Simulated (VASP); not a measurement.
# Be6Ge (Pm-3m) in VASP: notebook, part 2 of 2

VASP 6.6.1. Earlier steps stand in the parts before.

### Step 3. Relaxation of cell and atoms, PBE (species swapped into the EuB6 type (Pm-3m, No. 221))

The input, INCAR:

```
  PREC = Accurate
  ENCUT = 600
  EDIFF = 1E-6
  ISMEAR = 0
  SIGMA = 0.1
  LREAL = F
  LASPH = T
  NELM = 100
  ALGO = Normal
  ISIF = 3
  LWAVE = F
  LCHARG = F
  GGA = PE
  IBRION = 2
  NSW = 100
  EDIFFG = -0.01
```

The input, KPOINTS:

```
Automatic mesh
0
Gamma
  8 8 8
```

The input, POSCAR:

```
Be6Ge
1.0
    4.8987889500      0.0000000000      0.0000000000
    0.0000000000      4.8987889500      0.0000000000
    0.0000000000      0.0000000000      4.8987889500
Be Ge
6 1
Direct
    0.8023325607      0.5000000000      0.5000000000
    0.1976674393      0.5000000000      0.5000000000
    0.5000000000      0.5000000000      0.8023325607
    0.5000000000      0.5000000000      0.1976674393
    0.5000000000      0.1976674393      0.5000000000
    0.5000000000      0.8023325607      0.5000000000
    0.0000000000      0.0000000000      0.0000000000
```

Potentials or basis: VASP PAW PBE potentials, release 64 (Be, Ge_d).

The run is started by

```bash
> cat potpaw_PBE.64/Be/POTCAR potpaw_PBE.64/Ge_d/POTCAR > POTCAR
> mpirun -np 1 vasp_std > vasp.out
```

OUTCAR:

```text
PREC = Accurate
   ENCUT = 600
   EDIFF = 1E-6
   ISMEAR = 0
   LREAL = F
   LASPH = T
   NELM = 100
   ISIF = 3
   GGA = PE
   IBRION = 2
   NSW = 100
   EDIFFG = -0.01

 ion  position               nearest neighbor table
   1  0.802  0.500  0.500-   2 1.94   3 2.09   4 2.09   5 2.09   6 2.09
   2  0.198  0.500  0.500-   1 1.94   3 2.09   4 2.09   5 2.09   6 2.09
   3  0.500  0.500  0.802-   4 1.94   2 2.09   1 2.09   5 2.09   6 2.09
   4  0.500  0.500  0.198-   3 1.94   2 2.09   1 2.09   5 2.09   6 2.09
   5  0.500  0.198  0.500-   6 1.94   2 2.09   3 2.09   4 2.09   1 2.09
   6  0.500  0.802  0.500-   5 1.94   2 2.09   3 2.09   4 2.09   1 2.09
   7  0.000  0.000  0.000-

  LATTYP: Found a simple cubic cell.
 ALAT       =     4.8987889500

  Lattice vectors:

 A1 = (   4.8987889500,   0.0000000000,   0.0000000000)
 A2 = (   0.0000000000,   4.8987889500,   0.0000000000)
 A3 = (   0.0000000000,   0.0000000000,   4.8987889500)

Analysis of symmetry for initial positions (statically):
=====================================================================
 Subroutine PRICEL returns:
 Original cell was already a primitive cell.

 Routine SETGRP: Setting up the symmetry group for a
 simple cubic supercell.

 Subroutine GETGRP returns: Found 48 space group operations
 (whereof 48 operations were pure point group operations)
 out of a pool of 48 trial point group operations.

The static configuration has the point symmetry O_h .

Analysis of symmetry for dynamics (positions and initial velocities):
=====================================================================
 Subroutine PRICEL returns:
 Original cell was already a primitive cell.

 Routine SETGRP: Setting up the symmetry group for a
[... 197 lines left out ...]
 -----------------------------------------------------------------------------------
    total drift:                               -0.000000      0.000000     -0.000000

  FREE ENERGIE OF THE ION-ELECTRON SYSTEM (eV)
  ---------------------------------------------------
  free  energy   TOTEN  =       -17.3206413148 eV

  energy  without entropy=      -17.2947998334  energy(sigma->0) =      -17.30772057

--------------------------------------- Ionic step        2  -------------------------------------------

 number of electron      26.0000013 magnetization

 Free energy of the ion-electron system (eV)
  ---------------------------------------------------
  ext. energy  EPLUGINS =         0.00000000
  ---------------------------------------------------
  free energy    TOTEN  =       -17.32079642 eV

  energy without entropy =      -17.29492745  energy(sigma->0) =      -17.30786193

 E-fermi :   1.8997     XC(G=0):  -8.5435

 val. band max:        1.8716070199   @ k =   0.2500   0.1250   0.1250
 cond. band min:       1.9011868965   @ k =   0.2500   0.1250   0.1250
 fundamental gap:      0.0295798765
 Fermi energy:         1.8997137755

 k-point     1 :       0.0000    0.0000    0.0000
  band No.  band energies     occupation
      1     -23.5349      2.00000
      2     -23.5349      2.00000
      3     -23.5334      2.00000
      4     -23.5334      2.00000
      5     -23.5334      2.00000
      6      -6.7802      2.00000
[... 457 lines left out ...]
      4     -23.5335      2.00000
      5     -23.5335      2.00000
      6      -5.7676      2.00000
[... 9 lines left out ...]
     16       3.0353      0.00000
     17       3.2077      0.00000

 [... further k-points ...]

------------------------ aborting loop because EDIFF is reached ----------------------------------------

  FORCE on cell =-STRESS in cart. coord.  units (eV):
  Direction    XX          YY          ZZ          XY          YZ          ZX
  --------------------------------------------------------------------------------------
  -------------------------------------------------------------------------------------
  Total        0.0358731      0.0358731      0.0358731      0.0000000      0.0000000     -0.0000000
  in kB        0.4879028      0.4879028      0.4879028      0.0000000      0.0000000     -0.0000000
  external PRESSURE =       0.4879028 kB  Pullay stress =       0.0000000 kB

 VOLUME and BASIS-vectors are now :
 -----------------------------------------------------------------------------
  energy-cutoff  :      600.00
  volume of cell :      117.80
      direct lattice vectors                 reciprocal lattice vectors
     4.902097586 -0.000000000  0.000000000     0.203994307  0.000000000  0.000000000
    -0.000000000  4.902097586 -0.000000000     0.000000000  0.203994307 -0.000000000
    -0.000000000  0.000000000  4.902097586     0.000000000  0.000000000  0.203994307

 POSITION                                       TOTAL-FORCE (eV/Angst)
 -----------------------------------------------------------------------------------
      3.93238      2.45105      2.45105         0.002999     -0.000000     -0.000000
      0.96972      2.45105      2.45105        -0.002999      0.000000      0.000000
      2.45105      2.45105      3.93238        -0.000000      0.000000      0.002999
      2.45105      2.45105      0.96972         0.000000     -0.000000     -0.002999
      2.45105      0.96972      2.45105         0.000000     -0.002999      0.000000
      2.45105      3.93238      2.45105        -0.000000      0.002999     -0.000000
      4.90210      4.90210      4.90210        -0.000000     -0.000000      0.000000
 -----------------------------------------------------------------------------------
    total drift:                               -0.000000      0.000000     -0.000000

  FREE ENERGIE OF THE ION-ELECTRON SYSTEM (eV)
  ---------------------------------------------------
  free  energy   TOTEN  =       -17.3207964217 eV

  energy  without entropy=      -17.2949274459  energy(sigma->0) =      -17.30786193

 reached required accuracy - stopping structural energy minimisation
```

Run time: 73 s. Hardware: 1 thread of Intel Xeon 6975P-C (Granite Rapids), shared host; peak memory 0.26 GiB.

What came out:

- Free energy: -17.3208 eV
- Relaxed volume: 16.83 Å³/atom
- Relaxed cell: a = 4.902 Å, b = 4.902 Å, c = 4.902 Å, α = 90.00°, β = 90.00°, γ = 90.00°
- Space group after relaxing (to 0.05 Å): Pm-3m (No. 221)
- Energy gained by relaxing: 0.0 meV/atom
- Ionic steps: 2
- Pressure after relaxing: 0.0 GPa
- Band gap on the k mesh: none (metal or under the smearing width)

Forces on the atoms (eV/Å):
```
Be   0.003  0.000  0.000
Be  -0.003  0.000  0.000
Be   0.000  0.000  0.003
Be   0.000  0.000 -0.003
Be   0.000 -0.003  0.000
Be   0.000  0.003  0.000
Ge   0.000  0.000  0.000
```

Step by step:
| step | energy change (eV) | largest force (eV/Å) | pressure (GPa) | volume (Å³) |
| --- | --- | --- | --- | --- |
| 1 | 0.0000 | 0.0152 | 0.13 | 117.56 |
| 2 | -0.0002 | 0.0030 | 0.05 | 117.80 |

Final structure:
```xyz
7
Lattice="4.9021 0.0000 0.0000 0.0000 4.9021 0.0000 0.0000 0.0000 4.9021" Properties=species:S:1:pos:R:3 pbc="T T T"
Be    3.9324    2.4510    2.4510
Be    0.9697    2.4510    2.4510
Be    2.4510    2.4510    3.9324
Be    2.4510    2.4510    0.9697
Be    2.4510    0.9697    2.4510
Be    2.4510    3.9324    2.4510
Ge    4.9021    4.9021    4.9021
```

### Step 4. Single point, PBE (species swapped into the EuB6 type (Pm-3m, No. 221))

The input, INCAR:

```
PREC = Accurate
ENCUT = 520
EDIFF = 1E-6
ISMEAR = 0
SIGMA = 0.1
LREAL = F
LASPH = T
NELM = 80
ALGO = Normal
ISIF = 2
LWAVE = F
LCHARG = F
GGA = PE
NBANDS = 22
```

The input, KPOINTS:

```
regular mesh
0
Gamma
  4 4 4
```

The input, POSCAR:

```
Be6Ge
1.0
    3.8864510700      0.0000000000      0.0000000000
    0.0000000000      3.8864510700      0.0000000000
    0.0000000000      0.0000000000      3.8864510700
Be Ge
6 1
Direct
    0.7983171900      0.5000000000      0.5000000000
    0.2016828100      0.5000000000      0.5000000000
    0.5000000000      0.5000000000      0.7983171900
    0.5000000000      0.5000000000      0.2016828100
    0.5000000000      0.2016828100      0.5000000000
    0.5000000000      0.7983171900      0.5000000000
    0.0000000000      0.0000000000      0.0000000000
```

Potentials or basis: VASP PAW PBE potentials, release 64 (Be, Ge_d).

The run is started by

```bash
> cat potpaw_PBE.64/Be/POTCAR potpaw_PBE.64/Ge_d/POTCAR > POTCAR
> mpirun -np 1 vasp_std > vasp.out
```

OUTCAR:

```text
PREC = Accurate
   ENCUT = 520
   EDIFF = 1E-6
   ISMEAR = 0
   LREAL = F
   LASPH = T
   NELM = 80
   ISIF = 2
   GGA = PE

 ion  position               nearest neighbor table
   1  0.798  0.500  0.500-   2 1.57   3 1.64   4 1.64   5 1.64   6 1.64   2 2.32
   2  0.202  0.500  0.500-   1 1.57   3 1.64   4 1.64   5 1.64   6 1.64   1 2.32
   3  0.500  0.500  0.798-   4 1.57   2 1.64   1 1.64   5 1.64   6 1.64   4 2.32
   4  0.500  0.500  0.202-   3 1.57   2 1.64   1 1.64   5 1.64   6 1.64   3 2.32
   5  0.500  0.202  0.500-   6 1.57   2 1.64   3 1.64   4 1.64   1 1.64   6 2.32
   6  0.500  0.798  0.500-   5 1.57   2 1.64   3 1.64   4 1.64   1 1.64   5 2.32
[... 445 lines left out ...]
  Total       35.2570851     35.2570851     35.2570851     -0.0000000      0.0000000     -0.0000000
  in kB      962.2709460    962.2709460    962.2709460     -0.0000000      0.0000000     -0.0000000
  external PRESSURE =     962.2709460 kB  Pullay stress =       0.0000000 kB

 VOLUME and BASIS-vectors are now :
 -----------------------------------------------------------------------------
  energy-cutoff  :      520.00
  volume of cell :       58.70
      direct lattice vectors                 reciprocal lattice vectors
     3.886451070  0.000000000  0.000000000     0.257304153  0.000000000  0.000000000
     0.000000000  3.886451070  0.000000000     0.000000000  0.257304153  0.000000000
     0.000000000  0.000000000  3.886451070     0.000000000  0.000000000  0.257304153

 POSITION                                       TOTAL-FORCE (eV/Angst)
 -----------------------------------------------------------------------------------
      3.10262      1.94323      1.94323         4.794538      0.000000      0.000000
      0.78383      1.94323      1.94323        -4.794538     -0.000000     -0.000000
      1.94323      1.94323      3.10262        -0.000000     -0.000000      4.794538
      1.94323      1.94323      0.78383         0.000000      0.000000     -4.794538
      1.94323      0.78383      1.94323        -0.000000     -4.794538     -0.000000
      1.94323      3.10262      1.94323         0.000000      4.794538      0.000000
      0.00000      0.00000      0.00000         0.000000      0.000000      0.000000
 -----------------------------------------------------------------------------------
    total drift:                                0.000000      0.000000      0.000000

  FREE ENERGIE OF THE ION-ELECTRON SYSTEM (eV)
  ---------------------------------------------------
  free  energy   TOTEN  =        -6.6364443298 eV

  energy  without entropy=       -6.6024897630  energy(sigma->0) =       -6.61946705
```

stdout:

```text
POSCAR found type information on POSCAR BeGe
 POSCAR found :  2 types and       7 ions
 scaLAPACK will be used
 LDA part: xc-table for (Slater+PW92), standard interpolation
 POSCAR, INCAR and KPOINTS ok, starting setup
 FFT: planning ... GRIDC
 FFT: planning ... GRID_SOFT
 FFT: planning ... GRID
 WAVECAR not read
 entering main loop
```

Run time: 14 s. Hardware: 1 thread of Intel Xeon 6975P-C (Granite Rapids), shared host; peak memory 0.15 GiB.

Results:

```yaml
Free_energy: -6.6364 eV
Pressure: 96.2 GPa
Largest_force: 4.795 eV/Å
Band_gap_on_the_k_mesh: none (metal or under the smearing width)
```

Forces in eV/Å, atoms in the order of the input:
```
Be   4.795  0.000  0.000
Be  -4.795  0.000  0.000
Be   0.000  0.000  4.795
Be   0.000  0.000 -4.795
Be   0.000 -4.795  0.000
Be   0.000  4.795  0.000
Ge   0.000  0.000  0.000
```

Levels at points of the mesh, in eV from the Fermi level:
```tsv
k point	band 9	band 10	band 11	band 12	band 13	band 14	band 15	band 16	band 17	band 18
(0.00, 0.00, 0.00)	-4.72	-4.72	-1.45	-1.45	-0.39	2.39	2.39	2.39	4.43	4.43
(0.50, 0.00, 0.00)	-2.91	-2.91	-2.27	-2.27	-1.49	-0.50	1.32	1.78	2.76	5.37
(0.50, 0.50, 0.00)	-7.00	-2.68	-1.30	-0.86	-0.86	-0.04	1.51	1.62	1.62	3.35
(0.50, 0.50, 0.50)	-5.43	-5.43	-4.65	-4.65	-4.65	2.20	2.20	2.20	6.67	6.67
```

Caveat: the k mesh is coarse (spacing up to 0.40 Å⁻¹), so the values aren't converged; the pressure on the cell as given is tens of GPa; forces of over 1 eV/Å show positions far from the minimum, so gaps and moduli don't describe the material at rest.

### Step 5. Overview

```csv
task,cell,k mesh,cutoff (eV),mesh quality,gap on the mesh (eV),pressure (GPa),largest force (eV/Å)
single point,"species swapped into the EuB6 type (Pm-3m, No. 221)",8 × 8 × 8,520,not flagged,none,0.0,0.01
relaxation of cell and atoms,"relaxed from: species swapped into the EuB6 type (Pm-3m, No. 221)",8 × 8 × 8,600,not flagged,none,0.0,-
single point,"species swapped into the EuB6 type (Pm-3m, No. 221)",4 × 4 × 4,520,coarse,none,96.2,4.79
```

Alike in all rows: level PBE; potentials or basis VASP PAW PBE potentials, release 64 (Be, Ge_d); no spin polarisation; smearing gaussian 0.1 eV.

Caveats: some runs use coarse meshes; the pressure on the cell as given is tens of GPa (some runs); forces of over 1 eV/Å show positions far from the minimum, so gaps and moduli don't describe the material at rest (some runs).

Total energies depend on the potentials used, so only differences within one code and one set of settings carry meaning.
